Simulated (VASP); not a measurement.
OSZICAR of a VASP run on BrGe16H4:

File OSZICAR:
```
       N       E                     dE             d eps       ncg     rms          rms(c)
DAV:   1    -0.171174371850E+03   -0.17117E+03   -0.60231E-05  2332   0.400E-02    0.912E-03
DAV:   2    -0.171174360371E+03    0.11479E-04   -0.61311E-05  2260   0.491E-02    0.581E-03
DAV:   3    -0.171174356554E+03    0.38175E-05   -0.88194E-06  2028   0.183E-02    0.343E-03
DAV:   4    -0.171174355894E+03    0.65930E-06   -0.56802E-06  1956   0.655E-03
   1 F= -.17117436E+03 E0= -.17117436E+03  d E =-.281486E-06
```

Which electronic solver shows in the log?

It is blocked Davidson (ALGO = Normal, or the opening steps of other solvers). The INCAR had ALGO = Normal.

Can the final energy be trusted as converged?

The run converged. It stopped with EDIFF = 1E-6, NELM = 100 (PBE GGA, plane waves, VASP's PBE PAW potentials (set 64)). This is a static calculation: the atoms were held fixed, and forces of up to 0.19 eV/Å remain, so the energy is converged for this geometry but isn't that of a relaxed slab.

The cell is a thin Ge(100) slab with vacuum, cut from diamond-structure Ge. It holds 32 Ge, 8 H on one face and 2 Br on the other, twice the formula above.
